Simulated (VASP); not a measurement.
# CaBeBC (P3m1) in VASP: notebook, part 2 of 2

VASP 6.6.1.

## (3) Relaxation of cell and atoms, AM05

INCAR reads:

```
SYSTEM = CaBeBC
PREC = Accurate ; ENCUT = 600
EDIFF = 1E-6 ; ISMEAR = -1
SIGMA = 0.05 ; LREAL = .FALSE.
LASPH = .TRUE. ; NELM = 100
ALGO = Fast ; ISIF = 3
LWAVE = .FALSE. ; LCHARG = .FALSE.
GGA = AM ; IBRION = 2
NSW = 60 ; EDIFFG = -0.005
```

KPOINTS reads:

```
Automatic mesh
0
G
  7 7 4
  0 0 0
```

POSCAR reads:

```
CaBeBC
1.0
    3.3087300000      0.0000000000      0.0000000000
   -1.6543600000      2.8654400000      0.0000000000
    0.0000000000      0.0000000000      5.1304400000
Ca Be B C
1 1 1 1
Direct
    0.3333300000      0.6666700000      0.5285500000
    0.0000000000      0.0000000000      0.9787300000
    0.6666700000      0.3333300000      0.1480200000
    0.6666700000      0.3333300000      0.8683300000
```

Potentials or basis: VASP PAW PBE potentials, release 64 (Ca_sv, Be, B, C).

Started as:

```console
$ cat potpaw_PBE.64/Ca_sv/POTCAR potpaw_PBE.64/Be/POTCAR potpaw_PBE.64/B/POTCAR potpaw_PBE.64/C/POTCAR > POTCAR
$ mpirun -np 1 vasp_std > vasp.out
```

OUTCAR:

```text
SYSTEM = CaBeBC
   PREC = Accurate
   ENCUT = 600
   EDIFF = 1E-6
   ISMEAR = -1
   LREAL = .FALSE.
   LASPH = .TRUE.
   NELM = 100
   ISIF = 3
   GGA = AM
   IBRION = 2
   NSW = 60
   EDIFFG = -0.005

 ion  position               nearest neighbor table
   1  0.333  0.667  0.529-   4 2.59   4 2.59   4 2.59
   2  0.000  0.000  0.979-   4 1.99   4 1.99   4 1.99   3 2.10   3 2.10   3 2.10
   3  0.667  0.333  0.148-   4 1.43   2 2.10   2 2.10   2 2.10
   4  0.667  0.333  0.868-   3 1.43   2 1.99   2 1.99   2 1.99   1 2.59   1 2.59   1 2.59

  LATTYP: Found a hexagonal cell.
 ALAT       =     3.3087300000
 C/A-ratio  =     1.5505768074

  Lattice vectors:

 A1 = (   3.3087300000,   0.0000000000,   0.0000000000)
 A2 = (  -1.6543600000,   2.8654400000,   0.0000000000)
 A3 = (   0.0000000000,   0.0000000000,   5.1304400000)

Analysis of symmetry for initial positions (statically):
=====================================================================
 Subroutine PRICEL returns:
 Original cell was already a primitive cell.

 Routine SETGRP: Setting up the symmetry group for a
 hexagonal supercell.

 Subroutine GETGRP returns: Found  2 space group operations
 (whereof  2 operations were pure point group operations)
 out of a pool of 24 trial point group operations.

The static configuration has the point symmetry C_1h.

Analysis of symmetry for dynamics (positions and initial velocities):
[... 429 lines left out ...]
--------------------------------------- Ionic step        8  -------------------------------------------

 number of electron      18.9999999 magnetization

 Free energy of the ion-electron system (eV)
  ---------------------------------------------------
  ext. energy  EPLUGINS =         0.00000000
  ---------------------------------------------------
  free energy    TOTEN  =       -22.19857957 eV

  energy without entropy =      -22.19364716  energy(sigma->0) =      -22.19611336

 E-fermi :   4.4582     XC(G=0): -10.5063

 val. band max:        4.3545861150   @ k =  -0.4286   0.4286   0.0000
 cond. band min:       4.5184773809   @ k =  -0.2857  -0.1429   0.2500
 fundamental gap:      0.1638912659
 Fermi energy:         4.4581527502

 k-point     1 :       0.0000    0.0000    0.0000
  band No.  band energies     occupation
      1     -35.0836      2.00000
      2     -16.3321      2.00000
      3     -16.0101      2.00000
      4     -16.0101      2.00000
      5      -8.5024      2.00000
      6      -0.9523      2.00000
      7       0.5553      2.00000
      8       3.0487      2.00000
      9       3.0487      2.00000
     10       6.8831      0.00000
     11       8.9762      0.00000
     12       8.9762      0.00000
     13       9.2202      0.00000
[... 354 lines left out ...]
  band No.  band energies     occupation
      1     -35.0264      2.00000
      2     -16.4260      2.00000
      3     -16.2434      2.00000
      4     -16.0986      2.00000
      5      -7.7399      2.00000
      6      -0.9120      2.00000
      7       0.0674      2.00000
      8       2.1088      2.00000
      9       2.6689      2.00000
     10       5.0514      0.00001
     11       7.0937      0.00000
     12       8.1368      0.00000
     13       9.2842      0.00000

 [... further k-points ...]
[... 5 lines left out ...]
  --------------------------------------------------------------------------------------
  -------------------------------------------------------------------------------------
  Total       -0.0007869     -0.0008103     -0.0062458     -0.0000203     -0.0000190      0.0000328
  in kB       -0.0264780     -0.0272665     -0.2101645     -0.0006829     -0.0006378      0.0011048
  external PRESSURE =      -0.0879696 kB  Pullay stress =       0.0000000 kB
[... 19 lines left out ...]
  FREE ENERGIE OF THE ION-ELECTRON SYSTEM (eV)
  ---------------------------------------------------
  free  energy   TOTEN  =       -22.1985795681 eV

  energy  without entropy=      -22.1936471569  energy(sigma->0) =      -22.19611336

 reached required accuracy - stopping structural energy minimisation
```

OSZICAR:

```text
N       E                     dE             d eps       ncg     rms          rms(c)
DAV:   1     0.131258336524E+03    0.13126E+03   -0.10145E+04  1560   0.149E+03
DAV:   2    -0.145430194482E+02   -0.14580E+03   -0.14282E+03  1775   0.360E+02
DAV:   3    -0.237897093244E+02   -0.92467E+01   -0.91223E+01  2967   0.835E+01
[... 68 lines left out ...]
RMM:   4    -0.221985739432E+02    0.53355E-06   -0.10956E-05  1917   0.337E-02    0.226E-03
RMM:   5    -0.221985740613E+02   -0.11813E-06   -0.35699E-06  1397   0.169E-02
   7 F= -.22198574E+02 E0= -.22196111E+02  d E =-.776926E-04
       N       E                     dE             d eps       ncg     rms          rms(c)
DAV:   1    -0.221985798365E+02   -0.58933E-05   -0.22372E-04  2070   0.115E-01    0.359E-03
RMM:   2    -0.221985795681E+02    0.26840E-06   -0.12995E-06   980   0.101E-02
   8 F= -.22198580E+02 E0= -.22196113E+02  d E =-.550675E-05
```

CONTCAR:

```text
CaBeBC
   1.00000000000000
     3.2825062625965269    0.0000003377704063   -0.0000018106638183
    -1.6412478784090672    2.8427298924176649    0.0000018106593221
    -0.0000028046257681    0.0000016192506882    5.1027138559826080
  Ca              Be              B               C
     1     1     1     1
Direct
     0.3333335775344922    0.6666664224655006    0.5298769023752607
     0.0000013332058865    0.9999986667941108    0.9779240604409905
     0.6666676451730683    0.3333323548269365    0.1487676445372113
     0.6666674440865564    0.3333325559134486    0.8670613926465418

  0.00000000E+00  0.00000000E+00  0.00000000E+00
  0.00000000E+00  0.00000000E+00  0.00000000E+00
  0.00000000E+00  0.00000000E+00  0.00000000E+00
  0.00000000E+00  0.00000000E+00  0.00000000E+00
```

It took 4.1 min on 1 thread of Intel Xeon Platinum 8488C (Sapphire Rapids), shared host; peak memory 0.23 GiB.

Results:

* Free energy: -22.1986 eV
* Relaxed volume: 11.90 Å³/atom
* Relaxed cell: a = 3.283 Å, b = 3.283 Å, c = 5.103 Å, α = 90.00°, β = 90.00°, γ = 120.00°
* Space group after relaxing (to 0.05 Å): P3m1 (No. 156)
* Energy gained by relaxing: 1.8 meV/atom
* Ionic steps: 8
* Pressure after relaxing: 0.0 GPa
* Largest force after relaxing: 0.005 eV/Å
* Band gap on the k mesh: none (metal or under the smearing width)

Forces in eV/Å, atoms in the order of the input:
```
Ca   0.000  0.000 -0.001
Be   0.000  0.000 -0.005
B    0.000  0.000  0.001
C    0.000  0.000  0.004
```

The path:
| step | energy change (eV) | largest force (eV/Å) | pressure (GPa) | volume (Å³) |
| --- | --- | --- | --- | --- |
| 1 | 0.0000 | 0.1660 | -1.83 | 48.64 |
| 2 | -0.0068 | 0.1449 | -0.30 | 47.67 |
| 3 | -0.0068 | 0.1412 | -0.32 | 47.68 |
| 4 | -0.0043 | 0.4215 | 1.10 | 47.35 |
| 5 | -0.0071 | 0.0262 | 0.03 | 47.60 |
| 6 | -0.0071 | 0.0151 | 0.02 | 47.60 |
| 7 | -0.0072 | 0.0080 | 0.00 | 47.61 |
| 8 | -0.0072 | 0.0047 | -0.01 | 47.61 |

Final structure:
```
Ca Be B C
1.0
     3.28251    0.00000    0.00000
    -1.64125    2.84273    0.00000
     0.00000    0.00000    5.10271
Ca Be B C
1 1 1 1
Direct
  0.33333 0.66667 0.52988
  0.00000 0.00000 0.97792
  0.66667 0.33333 0.14877
  0.66667 0.33333 0.86706
```

Levels at points of the mesh, in eV from the Fermi level:
```csv
k point,band 5,band 6,band 7,band 8,band 9,band 10,band 11,band 12,band 13
"(0.00, 0.00, 0.00)",-12.96,-5.41,-3.90,-1.41,-1.41,2.42,4.52,4.52,4.76
"(0.00, 0.00, 0.50)",-12.73,-6.85,-1.63,-1.32,-1.32,1.50,3.36,3.36,5.02
```

Caveat: the PAW data sets were made with another functional, which shifts forces and pressure a little.

## (4) Relaxation of cell and atoms, PW91

Changes to INCAR since step 3:

```diff
@@ -7,3 +7,3 @@
 LWAVE = .FALSE. ; LCHARG = .FALSE.
-GGA = AM ; IBRION = 2
+GGA = 91 ; IBRION = 2
 NSW = 60 ; EDIFFG = -0.005
```

KPOINTS is that of step 3.

POSCAR is that of step 3.

Started as:

```console
$ cat potpaw_PBE.64/Ca_sv/POTCAR potpaw_PBE.64/Be/POTCAR potpaw_PBE.64/B/POTCAR potpaw_PBE.64/C/POTCAR > POTCAR
$ mpirun -np 1 vasp_std > vasp.out
```

Wall time 3.1 min (1 thread of Intel Xeon Platinum 8488C (Sapphire Rapids), shared host); peak memory 0.24 GiB.

It converged, with:

| Property | Result |
| --- | --- |
| Free energy | -21.6658 eV |
| Relaxed volume | 12.18 Å³/atom |
| Relaxed cell | a = 3.312 Å, b = 3.312 Å, c = 5.128 Å, α = 90.00°, β = 90.00°, γ = 120.00° |
| Space group after relaxing (to 0.05 Å) | P3m1 (No. 156) |
| Energy gained by relaxing | 0.0 meV/atom |
| Ionic steps | 10 |
| Pressure after relaxing | 0.0 GPa |
| Largest force after relaxing | 0.005 eV/Å |
| Band gap on the k mesh | none (metal or under the smearing width) |

Forces in eV/Å, atoms in the order of the input:
```
Ca   0.000  0.000  0.001
Be   0.000  0.000 -0.001
B    0.000  0.000 -0.005
C    0.000  0.000  0.005
```

Step by step:
```tsv
step	energy change (eV)	largest force (eV/Å)	pressure (GPa)	volume (Å³)
1	0.0000	0.0785	0.07	48.64
2	0.0006	0.2450	0.39	48.68
3	-0.0001	0.0221	0.14	48.65
4	-0.0002	0.0110	0.00	48.72
5	-0.0002	0.0092	-0.03	48.74
6	-0.0002	0.0149	-0.01	48.73
7	-0.0002	0.0115	-0.01	48.73
8	-0.0002	0.0071	-0.03	48.73
9	-0.0002	0.0099	-0.01	48.72
10	-0.0002	0.0050	0.02	48.72
```

Final structure:
```xyz
4
Lattice="3.3122 0.0000 0.0000 -1.6561 2.8684 0.0000 0.0000 0.0000 5.1284" Properties=species:S:1:pos:R:3 pbc="T T T"
Ca    0.0000    1.9123    2.7112
Be   -1.6561    2.8684    5.0165
B     1.6561    0.9561    0.7596
C     1.6561    0.9561    4.4548
```

Levels at points of the mesh, in eV from the Fermi level:
```csv
k point,band 5,band 6,band 7,band 8,band 9,band 10,band 11,band 12,band 13
"(0.00, 0.00, 0.00)",-12.95,-5.42,-3.89,-1.47,-1.47,2.37,4.39,4.39,4.65
"(0.00, 0.00, 0.50)",-12.74,-6.80,-1.71,-1.39,-1.39,1.52,3.28,3.28,4.92
```

Caveat: the PAW data sets were made with another functional, which shifts forces and pressure a little.

## (5) Relaxation of cell and atoms, optB88-vdW

Changes to INCAR since step 4:

```diff
@@ -7,3 +7,5 @@
 LWAVE = .FALSE. ; LCHARG = .FALSE.
-GGA = 91 ; IBRION = 2
+GGA = BO ; LUSE_VDW = .TRUE.
+AGGAC = 0.0 ; PARAM1 = 0.1833333333
+PARAM2 = 0.22 ; IBRION = 2
 NSW = 60 ; EDIFFG = -0.005
```

KPOINTS is that of step 4.

POSCAR is that of step 4.

Started as:

```console
$ cat potpaw_PBE.64/Ca_sv/POTCAR potpaw_PBE.64/Be/POTCAR potpaw_PBE.64/B/POTCAR potpaw_PBE.64/C/POTCAR > POTCAR
$ mpirun -np 1 vasp_std > vasp.out
```

Run time: 8.6 min. Hardware: 1 thread of Intel Xeon Platinum 8488C (Sapphire Rapids), shared host; peak memory 0.44 GiB.

The run converged. Its results:

* Free energy: -17.1166 eV
* Relaxed volume: 12.11 Å³/atom
* Relaxed cell: a = 3.308 Å, b = 3.308 Å, c = 5.111 Å, α = 90.00°, β = 90.00°, γ = 120.00°
* Space group after relaxing (to 0.05 Å): P3m1 (No. 156)
* Energy gained by relaxing: 0.4 meV/atom
* Ionic steps: 11
* Pressure after relaxing: 0.0 GPa
* Largest force after relaxing: 0.004 eV/Å
* Band gap on the k mesh: none (metal or under the smearing width)

Forces on the atoms (eV/Å):
```
Ca   0.000  0.000  0.004
Be   0.000  0.000 -0.002
B    0.000  0.000 -0.001
C    0.000  0.000 -0.001
```

Step by step:
| step | energy change (eV) | largest force (eV/Å) | pressure (GPa) | volume (Å³) |
| --- | --- | --- | --- | --- |
| 1 | 0.0000 | 0.1847 | -0.65 | 48.64 |
| 2 | 0.0052 | 0.7212 | 1.17 | 48.29 |
| 3 | -0.0008 | 0.0995 | -0.16 | 48.55 |
| 4 | -0.0013 | 0.0285 | 0.00 | 48.43 |
| 5 | -0.0013 | 0.0250 | 0.07 | 48.39 |
| 6 | -0.0014 | 0.0172 | 0.07 | 48.41 |
| 7 | -0.0014 | 0.0267 | 0.06 | 48.42 |
| 8 | -0.0014 | 0.0055 | 0.00 | 48.44 |
| 9 | -0.0014 | 0.0074 | -0.03 | 48.45 |
| 10 | -0.0014 | 0.0053 | -0.03 | 48.45 |
| 11 | -0.0014 | 0.0039 | -0.02 | 48.44 |

Final structure:
```yaml
crystal:
  lattice:
    - [3.30827, 0.00000, 0.00000]
    - [-1.65413, 2.86504, 0.00000]
    - [0.00000, 0.00000, 5.11094]
  atoms:
    - { symbol: Ca, position: [0.33333, 0.66667, 0.52840] }
    - { symbol: Be, position: [0.00000, 0.00000, 0.97722] }
    - { symbol: B, position: [0.66667, 0.33333, 0.14890] }
    - { symbol: C, position: [0.66667, 0.33333, 0.86912] }
```

Levels at points of the mesh, in eV from the Fermi level:
| k point | band 6 | band 7 | band 8 | band 9 | band 10 | band 11 | band 12 | band 13 |
| --- | --- | --- | --- | --- | --- | --- | --- | --- |
| (0.00, 0.00, 0.00) | -5.41 | -3.90 | -1.50 | -1.50 | 2.38 | 4.32 | 4.32 | 4.61 |
| (0.00, 0.00, 0.50) | -6.79 | -1.74 | -1.42 | -1.42 | 1.55 | 3.22 | 3.22 | 4.89 |

Caveat: the PAW data sets were made with another functional, which shifts forces and pressure a little.

## (6) The runs side by side

```tsv
level	gap on the mesh (eV)	pressure (GPa)	relaxed volume (Å³/atom)
BLYP	none	0.0	12.52
AM05	none	0.0	11.90
PW91	none	0.0	12.18
optB88-vdW	none	0.0	12.11
```

Alike in all rows: task relaxation of cell and atoms; potentials or basis VASP PAW PBE potentials, release 64 (Ca_sv, Be, B, C); no spin polarisation; cell relaxed; k mesh 7 × 7 × 4; cutoff (eV) 600; smearing fermi-dirac 0.05 eV.

Caveats: the PAW data sets were made with another functional, which shifts forces and pressure a little.

Absolute energies hang on the potentials; compare differences alone.
